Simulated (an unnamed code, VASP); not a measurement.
**MoSO (2H-MoOS, 1 layer) in two plane-wave programs**

Wanted: the spread between two codes on one cell, functional and k mesh. Of the first pair: The structure shown is the start of the unnamed-code relaxation below; VASP solves that cell, so the two are compared at the walk's first step.

Calculated with the unnamed code; plane waves, with VASP 6.6.1 beside it; PBE.

**1. The structure**

The cell holds 3 atoms: 1 S, 1 Mo and 1 O. Cell: a = 3.004 Å, b = 3.004 Å, c = 17.862 Å, α = 90.0°, β = 90.0°, γ = 120.0°. Vacuum lies along c.

As a file:

```cif
data_structure
_symmetry_space_group_name_H-M 'P 1'
_symmetry_Int_Tables_number 1
_cell_length_a 3.0039
_cell_length_b 3.0039
_cell_length_c 17.8618
_cell_angle_alpha 90.000
_cell_angle_beta 90.000
_cell_angle_gamma 120.000
_cell_volume 139.58
loop_
_atom_site_label
_atom_site_type_symbol
_atom_site_fract_x
_atom_site_fract_y
_atom_site_fract_z
_atom_site_occupancy
S1 S 0.33333 0.66667 0.41989 1
Mo2 Mo 0.00000 0.00000 0.51725 1
O3 O 0.33333 0.66667 0.58011 1
```

**2. The unnamed code: relaxation, PBE**

The unnamed code runs on its default PAW (the set named soft_2) files.

The two programs are compared at the cell with which this relaxation starts, whose forces are those of its first step.

Input file input.yaml:

```yaml
crystal:
  lattice:
    - [3.003852, 0.0, 0.0]
    - [-1.501926, 2.6014121412, 0.0]
    - [0.0, 0.0, 17.8618158924]
  atoms:
    - { symbol: S, position: [0.3333333333, 0.6666666667, 0.419890119] }
    - { symbol: Mo, position: [0.0, 0.0, 0.5172503484] }
    - { symbol: O, position: [0.3333333333, 0.6666666667, 0.580109881] }
kpoints:
  mp_grid: { grid: [12, 12, 1] }
hamiltonian:
  xc: pbe
scf:
  occupations: { method: fermi_dirac, width: 0.05 }
  convergence: { dr2_threshold: 1.0e-08 }
efield:
  axis: 3
  dipole_correction: true
  ramp_position: 0.97
  ramp_width: 0.04
relax:
  f_tol: 0.01
  cell: { fix: [c, alpha, beta] }
output:
  write_potential: true
  write_density: true
  volumetric_format: npy
```

On the command line:

```sh
$ dft run input.yaml --threads 2 --pin off --max-ram 4096MiB --backend cpu --events-out ev --progress --plain --runs-dir out
```

Numbers of over 12 decimals in the logs are rounded to 6 here.

Output:

```text
Warning: relax.cell: scf.convergence.dr2_threshold = 1e-8 eV is looser than the 3e-10 eV advised for a relaxation that steers and ends on the stress (1e-10 eV for each atom of the cell: 3). What an SCF threshold leaves in a stress goes as its square root, and in the free energy as the threshold itself, and one threshold admits the most on a small cell: [figures from the program's tests cut] Set scf.convergence.dr2_threshold to 3e-10 eV or tighter. The threshold is an SCF's pass mark: one that does not reach it within its budget of iterations ends unconverged, or closes short of it on a stop that the run arms, and scf.convergence.dr2_threshold's page says what that costs each kind of run
Engine: dft, aarch64-unknown-linux-gnu
Pseudopotentials: kind: paw
Pseudopotential: S, paw, valence charge 6, recommended cutoff 420 eV (normal), S.paw
Pseudopotential: Mo, paw, valence charge 14, recommended cutoff 420 eV (normal), Mo.paw
Pseudopotential: O, paw, valence charge 6, recommended cutoff 420 eV (normal), O.paw
Functional definition: PBE
  parameter kappa = 0.804
  parameter beta = 0.066725
  exchange = pbe_x(kappa = kappa, mu = beta*pi^2/3)
  correlation = pbe_c(beta = beta)
Crystal: 3 atoms, lattice volume = 139.577 Å³
Basis set: ecut = 420 eV, 2639 PW (Γ), exchange–correlation on 48×48×240 points (8 copies of the dense FFT grid, shifted against one another)
Bands: 17, of which v1, the nominal top of the filled ones, is band 13 counted from 1 (12 counted from 0)
Symmetry: 6 space group operations
Space group: P3m1 (ITA 156), of the structure as read, at distance tolerance 5.2e-5 Å
k-points: 19 of 144 (time reversal used)
Non-local potential: S, projectors of the file, l = 0: 2, l = 1: 2, l = 2: 2
Non-local potential: Mo, projectors of the file, l = 0: 3, l = 1: 2, l = 2: 2, l = 3: 1
Non-local potential: O, projectors of the file, l = 0: 2, l = 1: 2, l = 2: 1
PAW form: soft (Blöchl's): semilocal exchange-correlation on the pseudo side does not see the compensation charge
PAW one-centre angular grid: S, 110 points (default); XC on 64 Gauss nodes
PAW one-centre angular grid: Mo, 590 points (default); XC on 64 Gauss nodes
PAW one-centre angular grid: O, 110 points (default); XC on 64 Gauss nodes
Initial density: superposition of atomic densities (neutral atoms: chi_scale 0, normalization atom), corrected by the library's trained network
Initial wavefunctions: pseudopotential atomic-orbital guess
Functional: x = pbe(κ = 0.804, μ = 0.219515), c = pbe(β = 0.066725)
SCF iter   1: F=—  HF=-6426.845715 eV  |F-HF|=—  |Δ(HF+E_count)|=         —  Δρ=5.54e-3  dr2=3.33e-2  ethr=1.77e-3  p=-0.040 e·Å  D=-5.17e-2 V/Å  ΔV_dip=0.92 eV  dr2_dipole=1.52e-3  V_vac-E_F(+/−)=5.92/5.00 eV  ⟨swp⟩=9.6  Hψ=2376  notcnv=0
efield: sawtooth ramp at fractional position 0.9700 (set: `efield.ramp_position`, or a place that a band, a saddle search or an elastic batch's reference lends), width 0.0400; the density the first Hamiltonian is built on has a dipole p = -0.040 e·Å; the dipole correction subtracts the counter field D = -5.17e-2 V/Å, which shifts the + side's vacuum level by +0.92 eV against the − side's; the planar-averaged density in the ramp window peaks in size at 4.1e-5 e/Å³
preconditioner: auto → none  [insulator: Δε(μ)=1.005 eV  Ē_g=9.052 eV  σ=0.050 eV  W_gap=1.00  n_scr=10 (ndim 8)  ℏωp=13.3 eV  f_vac=0.665  D(μ)=0.00/eV (n_scr^D=0)  ε∞_Penn≈3.2]
SCF iter   2: F=—  HF=-6426.847805 eV  |F-HF|=—  |Δ(HF+E_count)|=   2.09e-3  Δρ=4.01e-3  dr2=4.45e-2  ethr=1.28e-4  p=-0.064 e·Å  D=-8.30e-2 V/Å  ΔV_dip=1.48 eV  dr2_dipole=1.56e-3  V_vac-E_F(+/−)=5.86/4.37 eV  ⟨swp⟩=3.0  Hψ=794  notcnv=0
SCF iter   3: F=—  HF=-6426.857776 eV  |F-HF|=—  |Δ(HF+E_count)|=   9.97e-3  Δρ=4.52e-3  dr2=1.40e-1  ethr=1.28e-4  p=-0.049 e·Å  D=-6.35e-2 V/Å  ΔV_dip=1.13 eV  dr2_dipole=2.68e-2  V_vac-E_F(+/−)=5.92/4.79 eV  ⟨swp⟩=2.9  Hψ=573  notcnv=0  recentre
SCF iter   4: F=—  HF=-6426.845598 eV  |F-HF|=—  |Δ(HF+E_count)|=   1.22e-2  Δρ=2.39e-3  dr2=2.21e-2  ethr=1.28e-4  p=-0.071 e·Å  D=-9.14e-2 V/Å  ΔV_dip=1.63 eV  dr2_dipole=3.58e-3  V_vac-E_F(+/−)=5.99/4.36 eV  ⟨swp⟩=3.1  Hψ=587  notcnv=0
SCF iter   5: F=—  HF=-6426.844593 eV  |F-HF|=—  |Δ(HF+E_count)|=   1.01e-3  Δρ=9.38e-4  dr2=5.11e-4  ethr=8.50e-5  p=-0.068 e·Å  D=-8.84e-2 V/Å  ΔV_dip=1.58 eV  dr2_dipole=1.80e-5  V_vac-E_F(+/−)=5.96/4.38 eV  ⟨swp⟩=1.5  Hψ=441  notcnv=0
SCF iter   6: F=—  HF=-6426.844901 eV  |F-HF|=—  |Δ(HF+E_count)|=   3.08e-4  Δρ=2.49e-4  dr2=4.94e-5  ethr=1.96e-6  p=-0.071 e·Å  D=-9.22e-2 V/Å  ΔV_dip=1.65 eV  dr2_dipole=4.68e-6  V_vac-E_F(+/−)=5.98/4.34 eV  ⟨swp⟩=2.8  Hψ=573  notcnv=0
[...]
SCF iter   6: F=-6426.954279 eV  HF=-6426.954279 eV  |F-HF|=2.21e-10  |Δ(HF+E_count)|=   5.14e-9  Δρ=1.30e-6  dr2=8.27e-10  ethr=3.85e-11  p=-0.076 e·Å  D=-9.88e-2 V/Å  ΔV_dip=1.76 eV  dr2_dipole=1.71e-12  V_vac-E_F(+/−)=6.15/4.38 eV  ⟨swp⟩=10.8  Hψ=2403  notcnv=0
SCF 6 converged in 6 iterations: F = -6426.954279 eV  dr2 = 8.27e-10
relax step   6: F+E_penalty+E_count = -6426.95427909 eV  Δ(F+E_penalty+E_count) = +2.102e-5 eV  max|allowed force component| = 1.652e-3 eV/Å  Δτ_max = 0.0002 Å  P = -0.000 GPa  Ω = 139.229 Å³  energy of the carried Pulay correction = +1.995e-4 eV  fix = [c, alpha, beta]  reactions: c -0.003 GPa  (6 SCF iters, accepted)
Initial wavefunctions: pseudopotential atomic-orbital guess (no wavefunctions were taken with the density)
iter 1 solved again at ethr=7.97e-7 eV; its pass at ethr=3.10e-3 eV (dr2=2.07e-4 eV) is discarded
SCF iter   1: F=—  HF=-6426.953994 eV  |F-HF|=—  |Δ(HF+E_count)|=         —  Δρ=1.07e-5  dr2=2.98e-8  ethr=7.97e-7  p=-0.076 e·Å  D=-9.88e-2 V/Å  ΔV_dip=1.76 eV  dr2_dipole=1.52e-10  V_vac-E_F(+/−)=6.15/4.38 eV  ⟨swp⟩=4.1  Hψ=3457  notcnv=0
efield: sawtooth ramp at fractional position 0.9700 (set: `efield.ramp_position`, or a place that a band, a saddle search or an elastic batch's reference lends), width 0.0400; the density the first Hamiltonian is built on has a dipole p = -0.076 e·Å; the dipole correction subtracts the counter field D = -9.88e-2 V/Å, which shifts the + side's vacuum level by +1.76 eV against the − side's; the planar-averaged density in the ramp window peaks in size at 2.3e-6 e/Å³
eigensolver tolerance schedule: the retry pair's looser diagonalisation over-reported the residual by 6940.95 of it (diagonalisation noise at an unbounded share of the residual, at the tolerance the schedule requests for it); recorded, not acted on — ethr = c·dr2/N_el stays at c = 1.0e-1
preconditioner: auto → none  [insulator: Δε(μ)=1.087 eV  Ē_g=9.250 eV  σ=0.050 eV  W_gap=1.00  n_scr=10 (ndim 8)  ℏωp=13.4 eV  f_vac=0.670  D(μ)=0.00/eV (n_scr^D=0)  ε∞_Penn≈3.1]
SCF iter   2: F=—  HF=-6426.954047 eV  |F-HF|=—  |Δ(HF+E_count)|=   5.31e-5  Δρ=7.08e-6  dr2=8.45e-8  ethr=1.15e-10  p=-0.076 e·Å  D=-9.88e-2 V/Å  ΔV_dip=1.76 eV  dr2_dipole=1.18e-8  V_vac-E_F(+/−)=6.15/4.38 eV  ⟨swp⟩=4.2  Hψ=931  notcnv=0
SCF iter   3: F=—  HF=-6426.954047 eV  |F-HF|=—  |Δ(HF+E_count)|=   1.53e-8  Δρ=6.22e-6  dr2=1.85e-7  ethr=1.15e-10  p=-0.076 e·Å  D=-9.88e-2 V/Å  ΔV_dip=1.77 eV  dr2_dipole=4.48e-8  V_vac-E_F(+/−)=6.15/4.38 eV  ⟨swp⟩=2.5  Hψ=504  notcnv=0  recentre
SCF iter   4: F=—  HF=-6426.954047 eV  |F-HF|=—  |Δ(HF+E_count)|=   1.68e-8  Δρ=3.04e-6  dr2=1.79e-8  ethr=1.15e-10  p=-0.076 e·Å  D=-9.88e-2 V/Å  ΔV_dip=1.76 eV  dr2_dipole=2.39e-9  V_vac-E_F(+/−)=6.15/4.38 eV  ⟨swp⟩=2.4  Hψ=496  notcnv=0
SCF iter   5: F=-6426.954047 eV  HF=-6426.954047 eV  |F-HF|=1.05e-9  |Δ(HF+E_count)|=  9.92e-10  Δρ=1.16e-6  dr2=1.70e-9  ethr=3.85e-11  p=-0.076 e·Å  D=-9.88e-2 V/Å  ΔV_dip=1.77 eV  dr2_dipole=5.86e-11  V_vac-E_F(+/−)=6.15/4.38 eV  ⟨swp⟩=10.2  Hψ=2600  notcnv=0
SCF 7 converged in 5 iterations: F = -6426.954047 eV  dr2 = 1.70e-9
relax step   7: F+E_penalty+E_count = -6426.95404748 eV  Δ(F+E_penalty+E_count) = +2.316e-4 eV  max|allowed force component| = 1.617e-3 eV/Å  Δτ_max = 0.0000 Å  P = -0.003 GPa  Ω = 139.229 Å³  fix = [c, alpha, beta]  reactions: c +0.000 GPa  stress off target by 4.07e-3 GPa on what of the cell is left free  SCF on the basis re-selected at this cell (its energy is not comparable with the rows above)  (5 SCF iters)
basis re-selected at this cell: Δ(F+E_penalty+E_count) = +2.316e-4 eV, ΔP = -0.002 GPa vs the last step (what re-selecting the basis moved, of the pressure what is left beyond the Pulay correction that the steps carried, after the strain that the cell walked since its last selection, with what the two solves' SCF thresholds leave and, on support functions, any second-order correction that the steps lacked; it is no m [...]
WARN: The output density's exchange-correlation potential varies sharply where the density is thin. Do not read a vacuum level from v_tot or v_xc, or from such a field of the output density. On a cell that repeats whose density bears no net charge and no dipole along the vacuum's axis use v_es (v_loc + v_h of the components); under efield.dipole_correction with no amplitude use v_es + v_field, which holds any externa [...]
SCF converged after 5 iterations
Free energy (F): -6426.954047 eV
Harris-Foulkes:  -6426.954047 eV  (|F-HF|=1.05e-9)
Internal energy: -6426.954047 eV  (E = F + TS)
E sigma→0 (E₀):  -6426.954047 eV
Entropy (-TS):   -0.000001 eV (-0.000 meV/atom)
Fermi energy:    0.153056 eV
Dipole field:    D = -0.098802 V/Å  (p = -0.076021 e·Å, saw-weighted, corrected)
Work function:   Φ+ = 6.1463 eV   Φ− = 4.3815 eV
Levels:          The Fermi level and band energies are counted from a zero that moves with the ramp; work functions are not
--- Per-component energies (eV) ---
  E_band       = -469.542455
  E_kinetic    = 722.100053
  E_local      = -16112.705955  (includes V_loc(G=0)·N_el)
  E_nonlocal   = 217.784407
  E_hartree    = 7648.064836
  E_xc         = -354.472562
  E_vxc        = -410.735974  (∫ρ·V_xc dr)
  E_paw        = -3958.429046  (= ΣΔE_a)
  E_vpaw       = -182.976457  (= ΣTr[D̂ρ^β])
  E_aug_tail   = 0.002452  (compensation charges beyond the density's cutoff)
  E_efield     = 0.003756  (sawtooth field / dipole correction)
  E_vefield    = 0.856700  (∫n·V_field dr)
  E_ewald      = 5410.698014
  E_smearing   = -0.000001  (= −TS)
  E_closure    = -0.000000  (closes the sum)
  Σ components = -6426.954047   (vs F -6426.954047, Δ=0.00e0)
--- Forces (eV/Å), atoms counted from 1 ---
  atom   1  S      0.00000000    -0.00000000     0.00046357
  atom   2  Mo     0.00000000    -0.00000000    -0.00162247
  atom   3  O      0.00000000    -0.00000000     0.00114109
  max |Σ_I F_I| component: 1.78e-5 eV/Å
--- Stress (GPa, compression-positive) ---
       -0.004069      -0.000000       0.000000
       -0.000000      -0.004069      -0.000000
       -0.000000      -0.000000       0.000349
  P = ⅓ Tr σ = -0.0026 GPa (-0.026 kbar)
--- Band table (eV; the first three rows and the last of 19) ---
  k-point 0: bands = [... 9 lower, -3.6157, -2.5896, -2.5896, -0.3803, 1.6600, 1.6600, 2.2496, 2.2496]
  k-point 1: bands = [... 9 lower, -3.6546, -2.7288, -2.6937, -0.5067, 1.6048, 1.7055, 2.0226, 2.3063]
  k-point 2: bands = [... 9 lower, -4.0069, -2.9195, -2.8826, -0.9282, 1.4093, 1.6595, 1.9236, 2.6042]
  k-point 18: bands = [... 9 lower, -5.1385, -4.1861, -3.3989, -1.4205, 0.7064, 2.3926, 2.8995, 3.5927]
--- Relaxed structure (6 steps of the walk, 6 accepted, 1 SCFs on fresh bases) ---
  F+E_penalty+E_count = -6426.95404748 eV   max|allowed force component| = 1.617e-3 eV/Å   (the final SCF, on the basis selected at the relaxed cell)
  cell:  # Å, volume = 139.2294 Å³
    - [3.000112, 0, 0]
    - [-1.500056, 2.598173, 0]
    - [0, 0, 17.8618158924]
  atoms:
    - { symbol: S, position: [0.333333, 0.666667, 0.423526] }
    - { symbol: Mo, position: [-2.4951840063467378e-18, -3.700743415524895e-17, 0.514710] }
    - { symbol: O, position: [0.333333, 0.666667, 0.579014] }
```

Elapsed: 13 s, on 2 threads of Arm Neoverse V2, shared host; peak memory 0.38 GiB.

In the SCF lines HF is the Harris–Foulkes energy and dr2 the Hartree energy of the density residual, in eV; the loop may stop once dr2 is under the threshold and the program's other checks hold. Hψ counts applications of the Hamiltonian.

[end of part 1 of 2]

[Lines on the potential files, build, host, timing and source positions are cut from VASP's logs without a mark.]

[Logs are printed without paths, hosts, clocks, repeated set-up lines and the standing remarks that a program may print on its own settings, such as how far it seeks lower states.]

[Hosts, paths, dates, database ids (printed as entryN), source tags and the programs' standing remarks are cut or masked in the printed files.]

[VASP runs that did not converge can be left out without a line of their own.]
